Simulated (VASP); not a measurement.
Output of a VASP run:

### OSZICAR
```
       N       E                     dE             d eps       ncg     rms          rms(c)
DAV:   1     0.249255829258E+03    0.24926E+03   -0.12923E+04   424   0.941E+02
DAV:   2     0.101600395448E+02   -0.23910E+03   -0.23670E+03   431   0.294E+02
DAV:   3    -0.139751619667E+02   -0.24135E+02   -0.23979E+02   475   0.115E+02
DAV:   4    -0.146115436499E+02   -0.63638E+00   -0.63597E+00   432   0.233E+01
DAV:   5    -0.146377207023E+02   -0.26177E-01   -0.26175E-01   577   0.347E+00    0.559E+00
DAV:   6    -0.141358074652E+02    0.50191E+00   -0.13180E+00   494   0.164E+01    0.351E+00
DAV:   7    -0.141342228030E+02    0.15847E-02   -0.44996E-01   513   0.402E+00    0.107E+00
DAV:   8    -0.141322926210E+02    0.19302E-02   -0.33336E-02   541   0.204E+00    0.513E-01
DAV:   9    -0.141336993902E+02   -0.14068E-02   -0.64793E-03   459   0.527E-01    0.134E-01
DAV:  10    -0.141338029886E+02   -0.10360E-03   -0.34127E-04   585   0.151E-01    0.803E-02
DAV:  11    -0.141340398259E+02   -0.23684E-03   -0.33450E-04   434   0.121E-01    0.290E-02
DAV:  12    -0.141340456494E+02   -0.58235E-05   -0.15967E-05   497   0.409E-02    0.128E-02
DAV:  13    -0.141340965937E+02   -0.50944E-04   -0.24943E-05   446   0.313E-02    0.860E-03
DAV:  14    -0.141341222686E+02   -0.25675E-04   -0.58716E-06   388   0.208E-02    0.387E-03
DAV:  15    -0.141341739479E+02   -0.51679E-04   -0.52982E-06   353   0.117E-02    0.279E-03
DAV:  16    -0.141341986959E+02   -0.24748E-04   -0.14461E-06   355   0.797E-03    0.163E-03
DAV:  17    -0.141342133586E+02   -0.14663E-04   -0.47807E-07   317   0.370E-03    0.127E-03
DAV:  18    -0.141342239580E+02   -0.10599E-04   -0.28997E-07   317   0.310E-03    0.651E-04
DAV:  19    -0.141342282627E+02   -0.43047E-05   -0.10625E-07   303   0.218E-03    0.345E-04
DAV:  20    -0.141342305117E+02   -0.22490E-05   -0.77462E-08   289   0.110E-03    0.304E-04
DAV:  21    -0.141342307114E+02   -0.19971E-06   -0.93788E-09   261   0.723E-04
   1 F= -.14134231E+02 E0= -.14131924E+02  d E =-.461299E-02
```

File OUTCAR:
```
------------------------ aborting loop because EDIFF is reached ----------------------------------------
  FORCE on cell =-STRESS in cart. coord.  units (eV):
  Direction    XX          YY          ZZ          XY          YZ          ZX
  --------------------------------------------------------------------------------------
  Total       -2.5438394     -2.5438392     -1.5645893      0.0000000      0.0000000      0.0000000
  in kB      -13.6336121    -13.6336112     -8.3853579      0.0000000      0.0000000      0.0000000
  external PRESSURE =     -11.8841937 kB  Pullay stress =       0.0000000 kB
  volume of cell :      298.94
      direct lattice vectors                 reciprocal lattice vectors
     4.217530000  0.000000000  0.000000000     0.237105604  0.136892989  0.000000000
    -2.108765000  3.652488000  0.000000000     0.000000000  0.273785978  0.000000000
     0.000000000  0.000000000 19.406283000     0.000000000  0.000000000  0.051529703
 POSITION                                       TOTAL-FORCE (eV/Angst)
 -----------------------------------------------------------------------------------
      2.10877      1.21749      8.26415         0.000000     -0.000000     -0.130541
      2.10877      1.21749     11.14214         0.000000     -0.000000      0.130541
     -0.00000      2.43499      7.00000        -0.000000      0.000000      0.324729
     -0.00000      2.43499     12.40628        -0.000000      0.000000     -0.324729
 -----------------------------------------------------------------------------------
    total drift:                               -0.000379      0.000220      0.000000
  FREE ENERGIE OF THE ION-ELECTRON SYSTEM (eV)
  ---------------------------------------------------
  free  energy   TOTEN  =       -14.1342307114 eV

  energy  without entropy=      -14.1296177225  energy(sigma->0) =      -14.13192422
```
(Selected blocks of OUTCAR.)

File POSCAR:
```
InSe
1
    4.2175300000     0.0000000000     0.0000000000
   -2.1087650000     3.6524880000     0.0000000000
    0.0000000000     0.0000000000    19.4062830000
In Se
2 2
Direct
  0.6666670000   0.3333330000   0.4258490000
  0.6666670000   0.3333330000   0.5741510000
  0.3333330000   0.6666670000   0.3607080000
  0.3333330000   0.6666670000   0.6392920000
```

Q: Write an INCAR and KPOINTS that could have produced this output.

A: One answer among several that fit: the input of the run itself, PBE GGA, plane waves, VASP's PBE PAW potentials (set 64).

### KPOINTS
```
kpoints
0
gamma
  7 7 1
```

### INCAR
```
# general
SYSTEM  = InSe
PREC    = Accurate
ENCUT   = 300
LREAL   = F
LASPH   = T

# electronic loop
EDIFF   = 1E-6
NELM    = 100
ALGO    = Normal
LMAXMIX = 4

# smearing
ISMEAR  = -1
SIGMA   = 0.136

# functional
GGA     = PE

# ions
ISIF    = 2

# output
LWAVE   = F
LCHARG  = F
```

POTCAR, in this order: In_d Se (PBE.64 set). Program: vasp_std.

At this cut-off the stress carries a Pulay error, which pulls relaxed volumes low. The cell holds a wide vacuum, so values per volume refer to the whole cell.

The cell is a sheet with vacuum, built from a generated structure.
